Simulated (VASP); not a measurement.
## Interfaces in Hf/AlN/TaC

Wanted: work functions of both faces and the states inside the barrier.

Calculated with VASP 6.6.1; PBE; plane waves and PAW (Hf, N, Al, Ta, C).

## 1. The starting structure

The cell holds 14 atoms: 4 Hf, 3 N, 3 Al, 2 Ta and 2 C. Its edges and angles: a = 3.200 Å, b = 3.200 Å, c = 37.852 Å, α = 90.0°, β = 90.0°, γ = 120.0°. It derives from  (Hf/AlN/TaC). Vacuum lies along c.

## 2. Surface relaxation

All atoms relax at the fixed cell.

INCAR

```
SYSTEM = Hf4Ta2Al3C2N3
PREC = Normal
ENCUT = 400
EDIFF = 1E-05
NELM = 120
ISMEAR = -1
SIGMA = 0.1
LREAL = Auto
ALGO = Fast
GGA = PE
NBANDS = 43
LASPH = .TRUE.
LORBIT = 11
LWAVE = .FALSE.
LCHARG = .FALSE.
KPAR = 4
IBRION = 2
NSW = 60
ISIF = 2
EDIFFG = -0.03
POTIM = 0.4
MAXMIX = 40
IDIPOL = 3
LDIPOL = .TRUE.
DIPOL = 0.5 0.5 0.536
```

POSCAR

```
Hf4Ta2Al3C2N3
1.0
    3.2000000000      0.0000000000      0.0000000000
   -1.6000000000      2.7712812921      0.0000000000
    0.0000000000      0.0000000000     37.8515152041
Hf N Al Ta C
4 3 3 2 2
Direct
    0.3333333300      0.6666666700      0.2113521733
    0.0000000000      0.0000000000      0.2780602030
    0.3333333300      0.6666666700      0.3447682326
    0.0000000000      0.0000000000      0.4114762623
    0.0000000000      0.0000000000      0.4777880067
    0.3333333300      0.6666666700      0.5435615341
    0.6666666700      0.3333333300      0.6093350615
    0.3333333300      0.6666666700      0.4942313886
    0.6666666700      0.3333333300      0.5600049159
    0.0000000000      0.0000000000      0.6257784433
    0.3333333300      0.6666666700      0.6868759177
    0.0000000000      0.0000000000      0.7547238570
    0.6666666700      0.3333333300      0.7207998874
    0.3333333300      0.6666666700      0.7886478267
```

KPOINTS

```
Automatic mesh
0
Gamma
9 9 1
0 0 0
```

PAW data sets: Hf, N, Al, Ta and C (PBE family, release 64).

Run with:

```sh
> mpirun -np 4 vasp_std
```

The log of the run:

```text
[banner, memory and clock lines left out]
running    4 mpi-ranks, on    1 nodes
 distrk:  each k-point on    1 cores,    4 groups
 distr:  one band on    1 cores,    1 groups

 POSCAR found type information on POSCAR HfN AlTaC
 POSCAR found :  5 types and      14 ions
 LDA part: xc-table for (Slater+PW92), standard interpolation
 POSCAR, INCAR and KPOINTS ok, starting setup
 FFT: planning ... GRIDC
 FFT: planning ... GRID_SOFT
 FFT: planning ... GRID
 WAVECAR not read
 entering main loop
       N       E                     dE             d eps       ncg     rms          rms(c)
DAV:   1     0.211924998538E+03    0.21192E+03   -0.19721E+04  1064   0.887E+02
DAV:   2    -0.993186278401E+02   -0.31124E+03   -0.29523E+03  1398   0.196E+02
DAV:   3    -0.137353171304E+03   -0.38035E+02   -0.37128E+02  1368   0.712E+01
DAV:   4    -0.139178660807E+03   -0.18255E+01   -0.18111E+01  1504   0.161E+01
DAV:   5    -0.139238416610E+03   -0.59756E-01   -0.59662E-01  1448   0.271E+00    0.363E+01
RMM:   6    -0.722673843702E+03   -0.58344E+03   -0.20782E+02  1611   0.458E+01    0.392E+01
RMM:   7    -0.391000717300E+03    0.33167E+03   -0.19000E+02  1306   0.347E+01    0.264E+01
RMM:   8    -0.383989047182E+03    0.70117E+01   -0.11491E+02  1377   0.239E+01    0.460E+01
RMM:   9    -0.158058758910E+03    0.22593E+03   -0.23423E+01  1058   0.120E+01    0.303E+01
RMM:  10    -0.151407648989E+03    0.66511E+01   -0.78045E+00  1306   0.616E+00    0.279E+01
RMM:  11    -0.146022010847E+03    0.53856E+01   -0.50875E+00  1171   0.410E+00    0.237E+01
RMM:  12    -0.131418385776E+03    0.14604E+02   -0.28344E+00  1157   0.416E+00    0.128E+01
RMM:  13    -0.142847104360E+03   -0.11429E+02   -0.10114E+01  1418   0.545E+00    0.209E+01
RMM:  14    -0.126984550621E+03    0.15863E+02   -0.32905E+00  1247   0.379E+00    0.101E+01
RMM:  15    -0.137182744858E+03   -0.10198E+02   -0.23274E+00  1214   0.327E+00    0.166E+01
RMM:  16    -0.124333764801E+03    0.12849E+02   -0.99727E-01  1134   0.252E+00    0.747E+00
RMM:  17    -0.122790496807E+03    0.15433E+01   -0.66178E-01  1147   0.233E+00    0.447E+00
RMM:  18    -0.122502598211E+03    0.28790E+00   -0.60213E-01  1166   0.202E+00    0.387E+00
RMM:  19    -0.122111150458E+03    0.39145E+00   -0.24641E-01  1157   0.140E+00    0.285E+00
RMM:  20    -0.121949005246E+03    0.16215E+00   -0.25022E-01  1147   0.129E+00    0.219E+00
RMM:  21    -0.121906316937E+03    0.42688E-01   -0.11851E-01  1269   0.876E-01    0.182E+00
RMM:  22    -0.121915574973E+03   -0.92580E-02   -0.51664E-02  1197   0.575E-01    0.177E+00
RMM:  23    -0.121993703312E+03   -0.78128E-01   -0.51019E-02  1087   0.672E-01    0.217E+00
RMM:  24    -0.121820738501E+03    0.17296E+00   -0.30092E-02  1112   0.469E-01    0.131E+00
RMM:  25    -0.121772843173E+03    0.47895E-01   -0.38198E-02  1158   0.569E-01    0.101E+00
RMM:  26    -0.121757163478E+03    0.15680E-01   -0.59720E-03  1162   0.252E-01    0.913E-01
RMM:  27    -0.121725387685E+03    0.31776E-01   -0.91761E-03  1146   0.231E-01    0.772E-01
RMM:  28    -0.121703709110E+03    0.21679E-01   -0.11775E-02  1246   0.239E-01    0.737E-01
RMM:  29    -0.121692274979E+03    0.11434E-01   -0.25638E-03  1339   0.125E-01    0.646E-01
RMM:  30    -0.121680659657E+03    0.11615E-01   -0.18909E-03  1134   0.101E-01    0.621E-01
RMM:  31    -0.121625605967E+03    0.55054E-01   -0.80813E-02  1695   0.559E-01    0.338E-01
RMM:  32    -0.121624925128E+03    0.68084E-03   -0.27135E-03  1191   0.149E-01    0.232E-01
RMM:  33    -0.121621201788E+03    0.37233E-02   -0.34723E-03  1253   0.135E-01    0.172E-01
RMM:  34    -0.121617381917E+03    0.38199E-02   -0.12517E-02  1499   0.218E-01    0.119E-01
RMM:  35    -0.121617268932E+03    0.11299E-03   -0.72861E-04  1255   0.700E-02    0.928E-02
RMM:  36    -0.121617046089E+03    0.22284E-03   -0.27802E-04  1131   0.449E-02    0.533E-02
RMM:  37    -0.121617031585E+03    0.14504E-04   -0.28110E-04  1175   0.403E-02    0.289E-02
RMM:  38    -0.121617029510E+03    0.20754E-05   -0.91175E-05  1002   0.260E-02
   1 F= -.12161703E+03 E0= -.12146028E+03  d E =-.121617E+03
 curvature:   0.00 expect dE= 0.000E+00 dE for cont linesearch  0.000E+00
 trial: gam= 0.00000 g(F)=  0.157E+01 g(S)=  0.000E+00 ort = 0.000E+00 (trialstep = 0.100E+01)
 search vector abs. value=  0.157E+01
 bond charge predicted
       N       E                     dE             d eps       ncg     rms          rms(c)
DAV:   1    -0.122729284789E+03   -0.11123E+01   -0.10345E+02  1032   0.396E+01    0.366E+00
RMM:   2    -0.131524751936E+03   -0.87955E+01   -0.54690E+00  1047   0.753E+00    0.191E+01
RMM:   3    -0.123805101850E+03    0.77197E+01   -0.17789E+00  1071   0.437E+00    0.403E+00
RMM:   4    -0.122861412100E+03    0.94369E+00   -0.16035E+00  1074   0.296E+00    0.207E+00
RMM:   5    -0.123029924579E+03   -0.16851E+00   -0.77412E-01  1144   0.213E+00    0.201E+00
RMM:   6    -0.123175212647E+03   -0.14529E+00   -0.65110E-01  1237   0.172E+00    0.188E+00
RMM:   7    -0.123251622652E+03   -0.76410E-01   -0.19166E-01  1339   0.101E+00    0.184E+00
RMM:   8    -0.122888477350E+03    0.36315E+00   -0.27000E-01  1170   0.115E+00    0.143E+00
RMM:   9    -0.123046863114E+03   -0.15839E+00   -0.67809E-02  1059   0.709E-01    0.138E+00
RMM:  10    -0.122835928738E+03    0.21093E+00   -0.84820E-02  1147   0.677E-01    0.985E-01
RMM:  11    -0.122832951805E+03    0.29769E-02   -0.19319E-02  1271   0.372E-01    0.870E-01
RMM:  12    -0.122836456624E+03   -0.35048E-02   -0.30395E-03  1309   0.149E-01    0.852E-01
RMM:  13    -0.122820928026E+03    0.15529E-01   -0.18173E-03  1152   0.934E-02    0.816E-01
RMM:  14    -0.122789777859E+03    0.31150E-01   -0.11199E-02  1366   0.216E-01    0.664E-01
RMM:  15    -0.122775225995E+03    0.14552E-01   -0.37906E-03  1263   0.134E-01    0.586E-01
RMM:  16    -0.122751465184E+03    0.23761E-01   -0.93495E-03  1444   0.189E-01    0.465E-01
RMM:  17    -0.122726507881E+03    0.24957E-01   -0.18841E-02  1553   0.261E-01    0.283E-01
RMM:  18    -0.122717329771E+03    0.91781E-02   -0.66337E-03  1395   0.154E-01    0.194E-01
RMM:  19    -0.122711926368E+03    0.54034E-02   -0.43103E-03  1308   0.128E-01    0.128E-01
RMM:  20    -0.122710173015E+03    0.17534E-02   -0.14503E-03  1239   0.791E-02    0.947E-02
RMM:  21    -0.122708934284E+03    0.12387E-02   -0.11569E-03  1187   0.684E-02    0.611E-02
RMM:  22    -0.122708592955E+03    0.34133E-03   -0.47812E-04  1198   0.468E-02    0.400E-02
RMM:  23    -0.122708540088E+03    0.52866E-04   -0.69524E-05   954   0.210E-02    0.365E-02
RMM:  24    -0.122708360032E+03    0.18006E-03   -0.18129E-04  1115   0.276E-02    0.228E-02
RMM:  25    -0.122708299291E+03    0.60741E-04   -0.14966E-04  1119   0.254E-02    0.147E-02
RMM:  26    -0.122708317719E+03   -0.18428E-04   -0.13424E-05   674   0.122E-02    0.152E-02
RMM:  27    -0.122708312894E+03    0.48245E-05   -0.50196E-06   637   0.721E-03
   2 F= -.12270831E+03 E0= -.12256409E+03  d E =-.109128E+01
[... from here on, the cycles between the ionic steps are left out ...]
   3 F= -.12286668E+03 E0= -.12272462E+03  d E =-.124965E+01
   4 F= -.12309028E+03 E0= -.12294929E+03  d E =-.223600E+00
   5 F= -.12312462E+03 E0= -.12298380E+03  d E =-.257944E+00
   6 F= -.12318714E+03 E0= -.12304702E+03  d E =-.625104E-01
   7 F= -.12319061E+03 E0= -.12305071E+03  d E =-.659824E-01
   8 F= -.12321276E+03 E0= -.12307396E+03  d E =-.221529E-01
   9 F= -.12321282E+03 E0= -.12307407E+03  d E =-.222177E-01
  10 F= -.12322587E+03 E0= -.12308734E+03  d E =-.130482E-01
  11 F= -.12323249E+03 E0= -.12309422E+03  d E =-.196611E-01
  12 F= -.12324315E+03 E0= -.12310464E+03  d E =-.106611E-01
  13 F= -.12325192E+03 E0= -.12311293E+03  d E =-.194300E-01
  14 F= -.12325724E+03 E0= -.12311836E+03  d E =-.532328E-02
  15 F= -.12325970E+03 E0= -.12312090E+03  d E =-.778345E-02
  16 F= -.12326519E+03 E0= -.12312681E+03  d E =-.549559E-02
  17 F= -.12326551E+03 E0= -.12312713E+03  d E =-.580882E-02
  18 F= -.12326570E+03 E0= -.12312748E+03  d E =-.600249E-02
  19 F= -.12326969E+03 E0= -.12313169E+03  d E =-.398514E-02
  20 F= -.12327181E+03 E0= -.12313423E+03  d E =-.610518E-02
  21 F= -.12327241E+03 E0= -.12313472E+03  d E =-.602255E-03
  22 F= -.12327269E+03 E0= -.12313504E+03  d E =-.881645E-03
  23 F= -.12327316E+03 E0= -.12313530E+03  d E =-.475302E-03
  24 F= -.12327328E+03 E0= -.12313524E+03  d E =-.590348E-03
  25 F= -.12327331E+03 E0= -.12313532E+03  d E =-.617410E-03
  26 F= -.12327330E+03 E0= -.12313529E+03  d E =-.614443E-03
  27 F= -.12327331E+03 E0= -.12313531E+03  d E =-.621219E-03
  28 F= -.12327354E+03 E0= -.12313560E+03  d E =-.234676E-03
  29 F= -.12327357E+03 E0= -.12313566E+03  d E =-.255857E-03
  30 F= -.12327377E+03 E0= -.12313590E+03  d E =-.200190E-03
  31 F= -.12327427E+03 E0= -.12313656E+03  d E =-.707855E-03
  32 F= -.12327469E+03 E0= -.12313725E+03  d E =-.112341E-02
  33 F= -.12327478E+03 E0= -.12313735E+03  d E =-.862949E-04
  34 F= -.12327503E+03 E0= -.12313762E+03  d E =-.343417E-03
  35 F= -.12327539E+03 E0= -.12313809E+03  d E =-.703229E-03
  36 F= -.12327561E+03 E0= -.12313830E+03  d E =-.220012E-03
  37 F= -.12327612E+03 E0= -.12313872E+03  d E =-.730965E-03
  38 F= -.12327637E+03 E0= -.12313868E+03  d E =-.974833E-03
  39 F= -.12327641E+03 E0= -.12313879E+03  d E =-.101395E-02
  40 F= -.12327649E+03 E0= -.12313884E+03  d E =-.806361E-04
  41 F= -.12327666E+03 E0= -.12313893E+03  d E =-.251169E-03
  42 F= -.12327644E+03 E0= -.12313854E+03  d E =-.339057E-04
  43 F= -.12327668E+03 E0= -.12313891E+03  d E =-.270836E-03
 curvature:  -0.07 expect dE=-0.127E-04 dE for cont linesearch -0.105E-07
 trial: gam= 0.42367 g(F)=  0.173E-03 g(S)=  0.000E+00 ort = 0.815E-05 (trialstep = 0.516E+00)
 search vector abs. value=  0.263E-03
 bond charge predicted
       N       E                     dE             d eps       ncg     rms          rms(c)
DAV:   1    -0.123276752278E+03   -0.84879E-04   -0.29547E-03  1044   0.196E-01    0.169E-02
RMM:   2    -0.123276741168E+03    0.11110E-04   -0.26983E-05   765   0.198E-02    0.124E-02
RMM:   3    -0.123276747634E+03   -0.64658E-05   -0.63318E-06   584   0.892E-03
  44 F= -.12327675E+03 E0= -.12313892E+03  d E =-.704678E-04
 trial-energy change:   -0.000070  1 .order   -0.000065   -0.000091   -0.000039
 step:   0.9019(harm=  0.9019)  dis= 0.00194  next Energy=  -123.276757 (dE=-0.794E-04)
 reached required accuracy - stopping structural energy minimisation
```

Run time: 3.7 min. Hardware: 4 MPI ranks of Intel Xeon 6975P-C (Granite Rapids), shared host; peak memory 1.2 GiB; 15 min of CPU time.

Lines that name or quote the potential files are left out of all logs, and their timing lines are given in words.

Parts of OUTCAR (step 2):

```text
ion  position               nearest neighbor table
   1  0.333  0.667  0.211-   2 3.13   2 3.13   2 3.13
   2  0.000  0.000  0.278-   3 3.13   1 3.13   3 3.13   3 3.13   1 3.13   1 3.13
   3  0.333  0.667  0.345-   2 3.13   4 3.13   2 3.13   2 3.13   4 3.13   4 3.13
   4  0.000  0.000  0.411-   5 2.51   3 3.13   3 3.13   3 3.13
   5  0.000  0.000  0.478-   8 1.95   8 1.95   8 1.95   4 2.51
   6  0.333  0.667  0.544-   8 1.87   9 1.95   9 1.95   9 1.95
   7  0.667  0.333  0.609-   9 1.87  10 1.95  10 1.95  10 1.95
   8  0.333  0.667  0.494-   6 1.87   5 1.95   5 1.95   5 1.95   9 3.10   9 3.10   9 3.10
   9  0.667  0.333  0.560-   7 1.87   6 1.95   6 1.95   6 1.95   8 3.10   8 3.10  10 3.10  10 3.10
                            10 3.10   8 3.10
  10  0.000  0.000  0.626-   7 1.95   7 1.95   7 1.95  11 2.96  11 2.96  11 2.96   9 3.10   9 3.10
                             9 3.10
  11  0.333  0.667  0.687-  13 2.25  13 2.25  13 2.25  10 2.96  10 2.96  10 2.96  12 3.16  12 3.16
                            12 3.16
  12  0.000  0.000  0.755-  13 2.25  14 2.25  13 2.25  13 2.25  14 2.25  14 2.25  11 3.16  11 3.16
                            11 3.16
  13  0.667  0.333  0.721-  12 2.25  11 2.25  11 2.25  12 2.25  12 2.25  11 2.25
  14  0.333  0.667  0.789-  12 2.25  12 2.25  12 2.25

  LATTYP: Found a hexagonal cell.
 ALAT       =     3.2000000000
 C/A-ratio  =    11.8285985013

 Subroutine GETGRP returns: Found  6 space group operations
 (whereof  6 operations were pure point group operations)

The static configuration has the point symmetry C_3v.

 Found     12 irreducible k-points:

   k-points           NKPTS =     12   k-points in BZ     NKDIM =     12   number of bands    NBANDS=     43

   dimension x,y,z NGX =    16 NGY =   16 NGZ =  192
   dimension x,y,z NGXF=    32 NGYF=   32 NGZF=  384

   ENCUT  =  400.0 eV  29.40 Ry    5.42 a.u.   5.22  5.22 61.73*2*pi/ulx,y,z

   NELECT =      58.0000    total number of electrons

 k-points in reciprocal lattice and weights: Automatic mesh
   0.00000000  0.00000000  0.00000000       0.012
   0.11111111  0.00000000  0.00000000       0.074
   0.22222222  0.00000000  0.00000000       0.074
   0.33333333  0.00000000  0.00000000       0.074
   0.44444444  0.00000000  0.00000000       0.074
   0.11111111  0.11111111  0.00000000       0.074
   0.22222222  0.11111111  0.00000000       0.148
   0.33333333  0.11111111  0.00000000       0.148
   0.44444444  0.11111111  0.00000000       0.074
   0.22222222  0.22222222  0.00000000       0.074
   0.33333333  0.22222222  0.00000000       0.148
   0.33333333  0.33333333  0.00000000       0.025

 dipolmoment           0.000000      0.000000      0.121332 electrons x Angstroem

 average (electrostatic) potential at core
       1 -39.6881       2 -39.1914       3 -39.4472       4 -39.6284       5 -67.0623
       6 -66.5765       7 -66.3573       8 -78.7579       9 -78.3154      10 -78.4605
      11 -40.3201      12 -39.5814      13 -53.2429      14 -51.7542

 E-fermi :   1.6938

 k-point     1 :       0.0000    0.0000    0.0000
  band No.  band energies     occupation
    ...
     23      -0.2195      2.00000
     24      -0.2194      2.00000
     25       0.2598      2.00000
     26       1.4789      1.79101
     27       1.7759      0.61096
     28       2.3104      0.00419
     29       2.5100      0.00057
     30       2.5101      0.00057
     31       2.7543      0.00005
     32       2.7543      0.00005
    ...

 k-point     2 :       0.1111    0.0000    0.0000
  band No.  band energies     occupation
    ...
     22      -0.5075      2.00000
     23      -0.2939      2.00000
     24      -0.0967      2.00000
     25       0.4977      1.99999
     26       1.3089      1.95827
     27       1.8049      0.49522
     28       1.8850      0.25748
     29       2.2146      0.01088
     30       2.3712      0.00228
     31       2.4065      0.00160
    ...

 k-point     3 :       0.2222    0.0000    0.0000
  band No.  band energies     occupation
    ...
     26       0.8098      1.99971
     27       1.1077      1.99432
     28       1.5040      1.73912
     29       1.6638      1.14872
     30       1.7006      0.96560
     31       1.8943      0.23719
     32       2.5873      0.00026
     33       2.6685      0.00012
     34       2.8754      0.00001
     35       3.2195      0.00000
    ...

  Total       -8.1588711     -8.1588711     -2.0548892      0.0000000      0.0000000      0.0000000
  in kB      -38.9427664    -38.9427664     -9.8081057      0.0000000      0.0000000      0.0000000
  external PRESSURE =     -29.2312128 kB  Pullay stress =       0.0000000 kB

  energy-cutoff  :      400.00
  volume of cell :      335.67
      direct lattice vectors                 reciprocal lattice vectors
     3.200000000  0.000000000  0.000000000     0.312500000  0.180421959  0.000000000
    -1.600000000  2.771281292  0.000000000     0.000000000  0.360843918  0.000000000
     0.000000000  0.000000000 37.851515204     0.000000000  0.000000000  0.026419022

 POSITION                                       TOTAL-FORCE (eV/Angst)
 -----------------------------------------------------------------------------------
     -0.00000      1.84752      8.24265         0.000000      0.000000      0.011145
     -0.00000      0.00000     10.61275         0.000000      0.000000      0.001655
     -0.00000      1.84752     13.16732        -0.000000     -0.000000      0.017933
      0.00000      0.00000     15.80270         0.000000      0.000000      0.012901
      0.00000      0.00000     17.89290        -0.000000     -0.000000      0.004063
     -0.00000      1.84752     20.39114        -0.000000      0.000000      0.003000
      1.60000      0.92376     22.91717        -0.000000      0.000000      0.019718
     -0.00000      1.84752     18.49376        -0.000000      0.000000     -0.018457
      1.60000      0.92376     21.02102         0.000000      0.000000     -0.008968
     -1.60000      2.77128     23.60265         0.000000      0.000000     -0.028514
     -0.00000      1.84752     26.21594         0.000000      0.000000     -0.003843
     -0.00000      0.00000     28.79714         0.000000      0.000000      0.002750
      1.60000      0.92376     27.26934         0.000000      0.000000     -0.009138
     -0.00000      1.84752     29.74012         0.000000      0.000000     -0.004243
 -----------------------------------------------------------------------------------
    total drift:                                0.000162      0.000186      0.056342

  FREE ENERGIE OF THE ION-ELECTRON SYSTEM (eV)
  ---------------------------------------------------
  free  energy   TOTEN  =      -123.2767476337 eV

  energy  without entropy=     -123.0010888744  energy(sigma->0) =     -123.13891825

 reached required accuracy - stopping structural energy minimisation

 vacuum level on the upper side and lower side of the slab         8.352         5.895

 total charge
# of ion       s       p       d       tot
------------------------------------------
    1        0.648   0.368   1.940   2.956
    2        0.623   0.492   2.035   3.149
    3        0.610   0.474   1.929   3.012
    4        0.606   0.509   2.065   3.180
    5        1.250   2.512   0.000   3.762
    6        1.235   2.530   0.000   3.765
    7        1.245   2.502   0.000   3.747
    8        0.357   0.411   0.000   0.767
    9        0.363   0.408   0.000   0.771
   10        0.361   0.373   0.000   0.734
   11        0.620   0.805   3.384   4.808
   12        0.657   0.941   3.545   5.143
   13        0.881   1.542   0.000   2.423
   14        0.931   1.448   0.000   2.379
--------------------------------------------------
tot         10.384  15.315  14.897  40.596

[... 3 further parts left out ...]
```

The data sets Hf and Ta keep the semicore shell frozen, which is cheaper and a little less accurate. The run keeps the 6 symmetry operations of its start, so it cannot find a distortion of lower symmetry.

(Continued in part 2 of 3.)

[Lines on the potential files, build, host, timing and source positions are cut from VASP's logs without a mark.]

[Logs are printed without paths, hosts, clocks, repeated set-up lines and the standing remarks that a program may print on its own settings, such as how far it seeks lower states.]

[Hosts, paths, dates, database ids (printed as entryN), source tags and the programs' standing remarks are cut or masked in the printed files.]

[Runs that stopped without an error message from VASP are left out.]

[In band tables of VASP the shares of atoms and orbitals are scaled to a sum of 1 inside the atoms' spheres.]
